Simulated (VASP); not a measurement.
# A VASP study of YSi2Ni2 (PBEsol): structure first, properties next, part 3 of 8

Wanted: the relaxed cell of YSi2Ni2 and its properties. The start is a cell from a database of measured crystal structures.

VASP 6.6.1, plane waves and PAW; the level of theory is named at each step.

So far. Step 3 (Magnetic order: antiferromagnetic within the cell): The energy lies +0.0 meV an atom from the first pattern, a difference of sampling, since both runs hold the same state. The moments fall under 0.1 μB, and the mesh shows no gap. Step 4 (Magnetic order: antiferromagnetic, q = (0, 0, 1/2)): The energy lies -0.4 meV an atom from the first pattern, a difference of sampling, since both runs hold the same state. The moments fall under 0.1 μB, and the mesh shows no gap.

## Step 5: Magnetic order: antiferromagnetic, q = (1/2, 1/2, 1/2)

Level of this step: PBEsol, spin-polarised from an antiferromagnetic start; plane waves and PAW (Y_sv, Si, Ni) (VASP).

Next, a pattern with opposite moments, which needs a doubled cell; q is given in the reciprocal vectors of the primitive cell.

INCAR reads:

```
SYSTEM = YSi2Ni2
PREC = Accurate
ENCUT = 400
EDIFF = 1E-06
NELM = 100
ISMEAR = 1
SIGMA = 0.2
LREAL = .FALSE.
ALGO = Normal
GGA = PS
NBANDS = 54
ISPIN = 2
MAGMOM = 0 0 0 0 0 0 1 -1 1 -1
LASPH = .TRUE.
LMAXMIX = 4
LORBIT = 11
LWAVE = .FALSE.
LCHARG = .FALSE.
KPAR = 8
ISIF = 2
```

POSCAR reads:

```
YSi2Ni2
1.0
   -7.9180000000      0.0000000000      0.0000000000
   -3.9590000000      3.9590000000      0.0000000000
   -1.9795000000     -1.9795000000     -4.7750000000
Y Si Ni
2 4 4
Direct
    0.0000000000      0.0000000000      0.0000000000
    0.5000000000      0.0000000000      0.0000000000
    0.8700000000      0.6300000000      0.2600000000
    0.3700000000      0.6300000000      0.2600000000
    0.6300000000      0.3700000000      0.7400000000
    0.1300000000      0.3700000000      0.7400000000
    0.0000000000      0.2500000000      0.5000000000
    0.5000000000      0.2500000000      0.5000000000
    0.5000000000      0.7500000000      0.5000000000
    0.0000000000      0.7500000000      0.5000000000
```

KPOINTS reads:

```
Automatic mesh
0
Gamma
6 6 6
0 0 0
```

PAW data sets: Y_sv, Si and Ni (PBE family, release 64).

Started as:

```console
$ mpirun -np 8 vasp_std
```

Log:

```text
[... set-up lines as in an earlier step ...]
 entering main loop
       N       E                     dE             d eps       ncg     rms          rms(c)
DAV:   1     0.526872737540E+03    0.52687E+03   -0.28301E+04 11232   0.132E+03
DAV:   2    -0.253251310053E+02   -0.55220E+03   -0.52538E+03 11298   0.352E+02
DAV:   3    -0.754237938046E+02   -0.50099E+02   -0.47374E+02 13464   0.113E+02
DAV:   4    -0.792069766127E+02   -0.37832E+01   -0.37426E+01 19264   0.242E+01
DAV:   5    -0.793540792431E+02   -0.14710E+00   -0.14688E+00 16690   0.416E+00    0.564E+01
DAV:   6    -0.978900331062E+02   -0.18536E+02   -0.20346E+02 13680   0.159E+02    0.517E+01
DAV:   7    -0.698378642950E+02    0.28052E+02   -0.78553E+01 15560   0.106E+02    0.205E+01
DAV:   8    -0.722753016313E+02   -0.24374E+01   -0.20675E+01 17304   0.321E+01    0.238E+01
DAV:   9    -0.702567942047E+02    0.20185E+01   -0.86116E+00 15512   0.300E+01    0.852E+00
DAV:  10    -0.703950171949E+02   -0.13822E+00   -0.61665E-01 14780   0.615E+00    0.513E+00
DAV:  11    -0.703899787316E+02    0.50385E-02   -0.14360E-01 16228   0.563E+00    0.233E+00
DAV:  12    -0.703958819044E+02   -0.59032E-02   -0.27468E-02 14594   0.128E+00    0.101E+00
DAV:  13    -0.703952468697E+02    0.63503E-03   -0.33394E-03 16066   0.753E-01    0.499E-01
DAV:  14    -0.703943034476E+02    0.94342E-03   -0.12958E-03 16896   0.360E-01    0.258E-01
DAV:  15    -0.703940387379E+02    0.26471E-03   -0.51364E-04 16910   0.185E-01    0.135E-01
DAV:  16    -0.703939855857E+02    0.53152E-04   -0.80818E-05 16388   0.680E-02    0.907E-02
DAV:  17    -0.703939673844E+02    0.18201E-04   -0.89668E-06 15536   0.245E-02    0.699E-02
DAV:  18    -0.703939415316E+02    0.25853E-04   -0.59423E-05 15600   0.855E-02    0.113E-02
DAV:  19    -0.703939426587E+02   -0.11272E-05   -0.10159E-05 12500   0.206E-02    0.355E-03
DAV:  20    -0.703939426184E+02    0.40280E-07   -0.26950E-07  7156   0.397E-03
   1 F= -.70393943E+02 E0= -.70393397E+02  d E =-.163595E-02  mag=     0.0000
```

Elapsed: 3.6 min, on 8 MPI ranks of Intel Xeon Platinum 8259CL at 2.50GHz (Skylake/Cascade Lake), shared host; peak memory 4.9 GiB.

Parts of OUTCAR (step 5):

```text
   k-points           NKPTS =     52   k-points in BZ     NKDIM =     52   number of bands    NBANDS=     54

   ENCUT  =  400.0 eV  29.40 Ry    5.42 a.u.  12.91  9.13  9.03*2*pi/ulx,y,z

   NELECT =      78.0000    total number of electrons

 E-fermi :   7.6741

 spin component 1
 k-point     1 :       0.0000    0.0000    0.0000
  band No.  band energies     occupation
    ...
     37       6.4090      1.00000
     38       6.8459      1.00000
     39       7.1623      1.00089
     40       7.2299      1.00367
     41       7.2317      1.00380
     42       9.6457     -0.00000
     43       9.6476     -0.00000
     44      10.7556     -0.00000
     45      10.8287     -0.00000
     46      11.1852     -0.00000
    ...

 k-point     2 :       0.1667    0.0000    0.0000
  band No.  band energies     occupation
    ...
     37       6.7227      1.00000
     38       7.0364      1.00003
     39       7.1740      1.00116
     40       7.2650      1.00688
     41       7.4199      1.03515
     42       8.8916     -0.00000
     43       9.9719     -0.00000
     44      10.4837     -0.00000
     45      11.2288     -0.00000
     46      11.6916      0.00000
    ...

  Total       -2.9669114     -2.9669114     -4.3969947     -0.0186587     -0.0000000      0.0000000
  in kB      -31.7570965    -31.7570965    -47.0643595     -0.1997180     -0.0000000      0.0000000
  external PRESSURE =     -36.8595175 kB  Pullay stress =       0.0000000 kB

 POSITION                                       TOTAL-FORCE (eV/Angst)
 -----------------------------------------------------------------------------------
      0.00000      0.00000      0.00000         0.000000      0.000000      0.000000
     -3.95900      0.00000      0.00000         0.000000      0.000000      0.000000
     -9.89750      1.97950     -1.24150         0.000000      0.000000      0.226684
     -5.93850      1.97950     -1.24150         0.000000      0.000000      0.226684
     -7.91800     -0.00000     -3.53350        -0.000000      0.000000     -0.226684
     -3.95900     -0.00000     -3.53350        -0.000000      0.000000     -0.226684
     -1.97950      0.00000     -2.38750         0.000000      0.000000      0.000000
     -5.93850      0.00000     -2.38750         0.000000     -0.000000     -0.000000
     -7.91800      1.97950     -2.38750         0.000000     -0.000000     -0.000000
     -3.95900      1.97950     -2.38750         0.000000     -0.000000     -0.000000
 -----------------------------------------------------------------------------------
    total drift:                                0.000000     -0.000000     -0.000000

  FREE ENERGIE OF THE ION-ELECTRON SYSTEM (eV)
  ---------------------------------------------------
  free  energy   TOTEN  =       -70.3939426184 eV

  energy  without entropy=      -70.3923066711  energy(sigma->0) =      -70.39339730

 magnetization (x)
# of ion       s       p       d       f       tot
--------------------------------------------------
    1        0.000   0.000   0.000   0.000   0.000
    2        0.000   0.000   0.000   0.000   0.000
    3        0.000   0.000   0.000   0.000   0.000
    4        0.000   0.000   0.000   0.000   0.000
    5        0.000   0.000   0.000   0.000   0.000
    6        0.000   0.000   0.000   0.000   0.000
    7       -0.000  -0.000  -0.000   0.000  -0.000
    8        0.000   0.000   0.000   0.000   0.000
    9       -0.000  -0.000  -0.000   0.000  -0.000
   10        0.000   0.000   0.000   0.000   0.000
--------------------------------------------------
tot          0.000   0.000   0.000   0.000   0.000

[... 15 further parts left out ...]
```

Numbers from this step:

```yaml
scf_cycles: 20
irreducible_k_points: 52
symmetry_operations: 8
free_energy_toten: -70.3939 eV
energy_at_zero_smearing: -70.3934 eV
fermi_energy: 7.674 eV
pressure: -3.686 GPa
```

Force by atom:

```tsv
atom	x (eV/Å)	y (eV/Å)	z (eV/Å)	size
Y1	0.000	0.000	0.000	0.000
Y2	0.000	0.000	0.000	0.000
Si3	0.000	0.000	0.227	0.227
Si4	0.000	0.000	0.227	0.227
Si5	0.000	0.000	-0.227	0.227
Si6	0.000	0.000	-0.227	0.227
Ni7	0.000	0.000	0.000	0.000
Ni8	0.000	0.000	0.000	0.000
Ni9	0.000	0.000	0.000	0.000
Ni10	0.000	0.000	0.000	0.000
```

The energy lies +1.1 meV an atom from the first pattern, a difference of sampling, since both runs hold the same state. The moments fall under 0.1 μB, and the mesh shows no gap.

## Step 6: Magnetic order: antiferromagnetic, q = (1/2, 0, 0)

Next, a pattern with opposite moments, which needs a doubled cell; q is given in the reciprocal vectors of the primitive cell.

INCAR is that of step 5.

POSCAR reads:

```
YSi2Ni2
1.0
   -7.9180000000      0.0000000000      0.0000000000
    0.0000000000      3.9590000000      0.0000000000
    1.9795000000     -1.9795000000     -4.7750000000
Y Si Ni
2 4 4
Direct
    0.0000000000      0.0000000000      0.0000000000
    0.5000000000      0.0000000000      0.0000000000
    0.3150000000      0.6300000000      0.2600000000
    0.8150000000      0.6300000000      0.2600000000
    0.1850000000      0.3700000000      0.7400000000
    0.6850000000      0.3700000000      0.7400000000
    0.3750000000      0.2500000000      0.5000000000
    0.8750000000      0.2500000000      0.5000000000
    0.1250000000      0.7500000000      0.5000000000
    0.6250000000      0.7500000000      0.5000000000
```

KPOINTS reads:

```
Automatic mesh
0
Gamma
3 6 6
0 0 0
```

Started as:

```console
$ mpirun -np 8 vasp_std
```

Log:

```text
[banner, memory and clock lines left out]
running    8 mpi-ranks, on    1 nodes
 distrk:  each k-point on    1 cores,    8 groups
 distr:  one band on    1 cores,    1 groups

 POSCAR found type information on POSCAR Y SiNi
 POSCAR found :  3 types and      10 ions
 [... a notice as in an earlier step ...]

 [... a notice as in an earlier step ...]

 LDA part: xc-table for (Slater+PW92), standard interpolation
|                                                                             |
|           W    W    AA    RRRRR   N    N  II  N    N   GGGG   !!!           |
|           W    W   A  A   R    R  NN   N  II  NN   N  G    G  !!!           |
|           W    W  A    A  R    R  N N  N  II  N N  N  G       !!!           |
|           W WW W  AAAAAA  RRRRR   N  N N  II  N  N N  G  GGG   !            |
|           WW  WW  A    A  R   R   N   NN  II  N   NN  G    G                |
|           W    W  A    A  R    R  N    N  II  N    N   GGGG   !!!           |
|                                                                             |
|     Your reciprocal lattice and k-lattice belong to different lattice       |
|     classes:                                                                |
|                                                                             |
|        The reciprocal lattice is base-centered monoclinic,                  |
|        whereas your k-lattice is body-centered tetragonal.                  |
|                                                                             |
|     Results are often still useful ...                                      |
|                                                                             |

 POSCAR, INCAR and KPOINTS ok, starting setup
 FFT: planning ... GRIDC
 FFT: planning ... GRID_SOFT
 FFT: planning ... GRID
 WAVECAR not read
 entering main loop
       N       E                     dE             d eps       ncg     rms          rms(c)
DAV:   1     0.526472838797E+03    0.52647E+03   -0.28107E+04  7344   0.131E+03
DAV:   2    -0.250203984553E+02   -0.55149E+03   -0.52448E+03  7392   0.352E+02
DAV:   3    -0.753805268784E+02   -0.50360E+02   -0.47551E+02  8766   0.113E+02
DAV:   4    -0.791583328242E+02   -0.37778E+01   -0.37337E+01 12416   0.243E+01
DAV:   5    -0.793063469902E+02   -0.14801E+00   -0.14776E+00 10794   0.425E+00    0.564E+01
DAV:   6    -0.976746369964E+02   -0.18368E+02   -0.19947E+02  8898   0.158E+02    0.513E+01
DAV:   7    -0.697136342424E+02    0.27961E+02   -0.82568E+01 10282   0.108E+02    0.209E+01
DAV:   8    -0.729503554968E+02   -0.32367E+01   -0.22075E+01 11280   0.319E+01    0.253E+01
DAV:   9    -0.703337696992E+02    0.26166E+01   -0.12133E+01 10094   0.361E+01    0.880E+00
DAV:  10    -0.704430800581E+02   -0.10931E+00   -0.80227E-01  9058   0.645E+00    0.594E+00
DAV:  11    -0.704042958156E+02    0.38784E-01   -0.16606E-01 10600   0.587E+00    0.315E+00
DAV:  12    -0.704073481692E+02   -0.30524E-02   -0.38036E-02  9106   0.102E+00    0.147E+00
DAV:  13    -0.704040309741E+02    0.33172E-02   -0.40064E-03 11330   0.582E-01    0.648E-01
DAV:  14    -0.704026407854E+02    0.13902E-02   -0.22092E-03 11400   0.467E-01    0.330E-01
DAV:  15    -0.704022418585E+02    0.39893E-03   -0.73032E-04 11178   0.230E-01    0.172E-01
DAV:  16    -0.704021258510E+02    0.11601E-03   -0.17757E-04 11724   0.126E-01    0.724E-02
DAV:  17    -0.704021101232E+02    0.15728E-04   -0.52895E-05 10716   0.614E-02    0.221E-02
DAV:  18    -0.704021118504E+02   -0.17271E-05   -0.96209E-06  8976   0.184E-02    0.163E-02
DAV:  19    -0.704021130910E+02   -0.12406E-05   -0.13304E-06  5010   0.128E-02    0.134E-02
DAV:  20    -0.704021121951E+02    0.89588E-06   -0.12089E-06  4922   0.151E-02
   1 F= -.70402112E+02 E0= -.70404421E+02  d E =0.692545E-02  mag=    -0.0000
```

Elapsed: 1.9 min, on 8 MPI ranks; peak memory 3.7 GiB; 15 min of CPU time.

OUTCAR, selected parts (step 6):

```text
   k-points           NKPTS =     34   k-points in BZ     NKDIM =     34   number of bands    NBANDS=     54

   ENCUT  =  400.0 eV  29.40 Ry    5.42 a.u.  12.91  6.46  9.03*2*pi/ulx,y,z

   NELECT =      78.0000    total number of electrons

 E-fermi :   7.7047

 spin component 1
 k-point     1 :       0.0000    0.0000    0.0000
  band No.  band energies     occupation
    ...
     35       6.4113      1.00000
     36       6.4113      1.00000
     37       6.8509      1.00000
     38       7.2330      1.00213
     39       7.5374      0.99876
     40       9.0167     -0.00000
     41       9.2642     -0.00000
     42       9.6489     -0.00000
     43       9.6489     -0.00000
     44      10.1390     -0.00000
    ...

 k-point     2 :       0.3333    0.0000    0.0000
  band No.  band energies     occupation
    ...
     35       6.3399      1.00000
     36       6.3992      1.00000
     37       7.1743      1.00057
     38       7.3360      1.01282
     39       7.6707      0.64137
     40       7.7116      0.47061
     41       8.8438     -0.00000
     42       8.8549     -0.00000
     43       9.5815     -0.00000
     44      10.2961     -0.00000
    ...

  Total       -2.9983618     -2.9971812     -4.6155092      0.0000000      0.0000000     -0.0009334
  in kB      -32.0937335    -32.0810970    -49.4032846      0.0000000      0.0000000     -0.0099910
  external PRESSURE =     -37.8593717 kB  Pullay stress =       0.0000000 kB

 POSITION                                       TOTAL-FORCE (eV/Angst)
 -----------------------------------------------------------------------------------
      0.00000      0.00000      0.00000         0.000000      0.000000      0.000000
     -3.95900      0.00000      0.00000         0.000000      0.000000      0.000000
     -1.97950      1.97950     -1.24150        -0.000013      0.000000      0.238008
     -5.93850      1.97950     -1.24150        -0.000013      0.000000      0.238008
     -0.00000     -0.00000     -3.53350         0.000013     -0.000000     -0.238008
     -3.95900     -0.00000     -3.53350         0.000013     -0.000000     -0.238008
     -1.97950      0.00000     -2.38750        -0.000116      0.000000     -0.000037
     -5.93850      0.00000     -2.38750        -0.000116      0.000000     -0.000037
      0.00000      1.97950     -2.38750         0.000116     -0.000000      0.000037
     -3.95900      1.97950     -2.38750         0.000116     -0.000000      0.000037
 -----------------------------------------------------------------------------------
    total drift:                                0.000000     -0.000000     -0.000000

  FREE ENERGIE OF THE ION-ELECTRON SYSTEM (eV)
  ---------------------------------------------------
  free  energy   TOTEN  =       -70.4021121951 eV

  energy  without entropy=      -70.4090376416  energy(sigma->0) =      -70.40442068

 magnetization (x)
# of ion       s       p       d       f       tot
--------------------------------------------------
    1        0.000   0.000   0.000   0.000   0.000
    2        0.000   0.000   0.000   0.000   0.000
    3       -0.000  -0.000   0.000   0.000  -0.000
    4        0.000   0.000   0.000   0.000   0.000
    5       -0.000  -0.000   0.000   0.000  -0.000
    6        0.000   0.000   0.000   0.000   0.000
    7        0.000   0.000   0.000   0.000   0.000
    8       -0.000  -0.000  -0.000   0.000  -0.000
    9        0.000   0.000   0.000   0.000   0.000
   10       -0.000  -0.000  -0.000   0.000  -0.000
--------------------------------------------------
tot          0.000   0.000   0.000   0.000   0.000

[... 15 further parts left out ...]
```

This step gave:

```yaml
irreducible_k_points: 34
symmetry_operations: 4
free_energy_toten: -70.4021 eV
energy_at_zero_smearing: -70.4044 eV
fermi_energy: 7.705 eV
pressure: -3.786 GPa
```

Force by atom:

```tsv
atom	x (eV/Å)	y (eV/Å)	z (eV/Å)	size
Y1	0.000	0.000	0.000	0.000
Y2	0.000	0.000	0.000	0.000
Si3	0.000	0.000	0.238	0.238
Si4	0.000	0.000	0.238	0.238
Si5	0.000	0.000	-0.238	0.238
Si6	0.000	0.000	-0.238	0.238
Ni7	0.000	0.000	0.000	0.000
Ni8	0.000	0.000	0.000	0.000
Ni9	0.000	0.000	0.000	0.000
Ni10	0.000	0.000	0.000	0.000
```

The energy lies -0.0 meV an atom from the first pattern, a difference of sampling, since both runs hold the same state. The moments fall under 0.1 μB, and the mesh shows no gap.

## Step 7: The orders side by side

This step: collinear orders at PBEsol; plane waves and PAW (VASP 6.6.1).

No new run; the numbers come from the runs before.

Patterns, by row:

```tsv
start	atoms	energy less that of the first (meV/atom)	largest site moment (μB)	end state
ferromagnetic	5	0	0	non-magnetic
antiferromagnetic within the cell	5	0	0	non-magnetic
antiferromagnetic, q = (0, 0, 1/2)	10	-0.4	0	non-magnetic
antiferromagnetic, q = (1/2, 1/2, 1/2)	10	1.1	0	non-magnetic
antiferromagnetic, q = (1/2, 0, 0)	10	0	0	non-magnetic
```

All patterns lost their moments. Runs that ended non-magnetic differ by up to 1.4 meV an atom among themselves, which is the error from the unlike meshes of the cells. The session goes on with moments started at or near zero.

(Part 3 of 8 ends here.)

[Lines on the potential files, build, host, timing and source positions are cut from VASP's logs without a mark.]

[Logs are printed without paths, hosts, clocks, repeated set-up lines and the standing remarks that a program may print on its own settings, such as how far it seeks lower states.]

[Hosts, paths, dates, database ids (printed as entryN), source tags and the programs' standing remarks are cut or masked in the printed files.]

[A measured line is paired with the nearest computed mode of its activity, which favours agreement.]

[In band tables of VASP the shares of atoms and orbitals are scaled to a sum of 1 inside the atoms' spheres.]
